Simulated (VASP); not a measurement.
All values below come from PBEsol GGA, VASP's PBE PAW potentials (set 64) (plane waves; VASP).

VASP ran on this input.

**INCAR**
```
SYSTEM  =  MgSe
PREC  =  Accurate; ENCUT  =  400; LREAL  =  .FALSE.
LASPH  =  .TRUE.
EDIFF  =  1E-7; NELM  =  100; ALGO  =  Normal
LMAXMIX  =  4
ISMEAR  =  -5
GGA  =  PS
ISIF  =  2
LWAVE  =  .FALSE.; LCHARG  =  .TRUE.; LORBIT  =  11
NEDOS  =  601
```

KPOINTS:
```
Automatic mesh
0
G
7 7 4
0 0 0
```

File POSCAR:
```
MgSe
1
    4.2174349283     0.0000000000     0.0000000000
   -2.1087174641     3.6524055261     0.0000000000
    0.0000000000     0.0000000000     6.7965927673
Mg Se
2 2
Direct
  0.6666670000   0.3333330000   0.4982070978
  0.3333330000   0.6666670000   0.9982070978
  0.6666670000   0.3333330000   0.8767929022
  0.3333330000   0.6666670000   0.3767929022
```

POTCAR, in this order: Mg Se (PBE.64 set). Program: vasp_std.

The resulting files:

### OSZICAR
```
       N       E                     dE             d eps       ncg     rms          rms(c)
DAV:   1     0.555224993573E+02    0.55522E+02   -0.49537E+03   576   0.848E+02
DAV:   2    -0.118497923297E+02   -0.67372E+02   -0.62765E+02   824   0.140E+02
DAV:   3    -0.166910603739E+02   -0.48413E+01   -0.48244E+01   752   0.441E+01
DAV:   4    -0.167454258809E+02   -0.54366E-01   -0.54351E-01   688   0.566E+00
DAV:   5    -0.167460599525E+02   -0.63407E-03   -0.63404E-03   732   0.615E-01    0.415E+00
DAV:   6    -0.161132002713E+02    0.63286E+00   -0.10991E+00   612   0.513E+00    0.256E+00
DAV:   7    -0.160296930971E+02    0.83507E-01   -0.37825E-01   700   0.307E+00    0.126E+00
DAV:   8    -0.160329275100E+02   -0.32344E-02   -0.11663E-02   628   0.772E-01    0.221E-01
DAV:   9    -0.160328948309E+02    0.32679E-04   -0.17099E-04   752   0.985E-02    0.148E-01
DAV:  10    -0.160331958471E+02   -0.30102E-03   -0.81563E-04   616   0.164E-01    0.643E-02
DAV:  11    -0.160331678258E+02    0.28021E-04   -0.75897E-05   736   0.454E-02    0.195E-02
DAV:  12    -0.160331693363E+02   -0.15105E-05   -0.12840E-05   620   0.200E-02    0.669E-03
DAV:  13    -0.160331693763E+02   -0.39954E-07   -0.34643E-07   696   0.376E-03
   1 F= -.16033169E+02 E0= -.16033169E+02  d E =0.000000E+00
```

**OUTCAR**
```
------------------------ aborting loop because EDIFF is reached ----------------------------------------
  FORCE on cell =-STRESS in cart. coord.  units (eV):
  Direction    XX          YY          ZZ          XY          YZ          ZX
  --------------------------------------------------------------------------------------
  Total       -0.0391489     -0.0391489     -0.0086050     -0.0000000      0.0000000      0.0000000
  in kB       -0.5991163     -0.5991162     -0.1316864     -0.0000000      0.0000000      0.0000000
  external PRESSURE =      -0.4433063 kB  Pullay stress =       0.0000000 kB
  volume of cell :      104.69
      direct lattice vectors                 reciprocal lattice vectors
     4.217434928  0.000000000  0.000000000     0.237110949  0.136896080  0.000000000
    -2.108717464  3.652405526  0.000000000     0.000000000  0.273792160  0.000000000
     0.000000000  0.000000000  6.796592767     0.000000000  0.000000000  0.147132546
 POSITION                                       TOTAL-FORCE (eV/Angst)
 -----------------------------------------------------------------------------------
      2.10872      1.21747      3.38611        -0.000000      0.000000     -0.020029
     -0.00000      2.43494      6.78441        -0.000000     -0.000000     -0.020029
      2.10872      1.21747      5.95920         0.000000     -0.000000      0.020029
     -0.00000      2.43494      2.56091        -0.000000      0.000000      0.020029
 -----------------------------------------------------------------------------------
    total drift:                               -0.000750      0.000433      0.000027
  FREE ENERGIE OF THE ION-ELECTRON SYSTEM (eV)
  ---------------------------------------------------
  free  energy   TOTEN  =       -16.0331693763 eV

  energy  without entropy=      -16.0331693763  energy(sigma->0) =      -16.03316938

 total charge

# of ion       s       p       d       tot
------------------------------------------
    1        0.168   0.137   0.032   0.337
    2        0.168   0.137   0.032   0.337
    3        1.430   2.501   0.008   3.940
    4        1.430   2.501   0.008   3.940
--------------------------------------------------
tot          3.195   5.277   0.081   8.554
```
(Selected blocks of OUTCAR.)

The structure comes from a computed database's MgSe entry (P6_3mc); how it stands against other phases isn't given here. It was relaxed first.
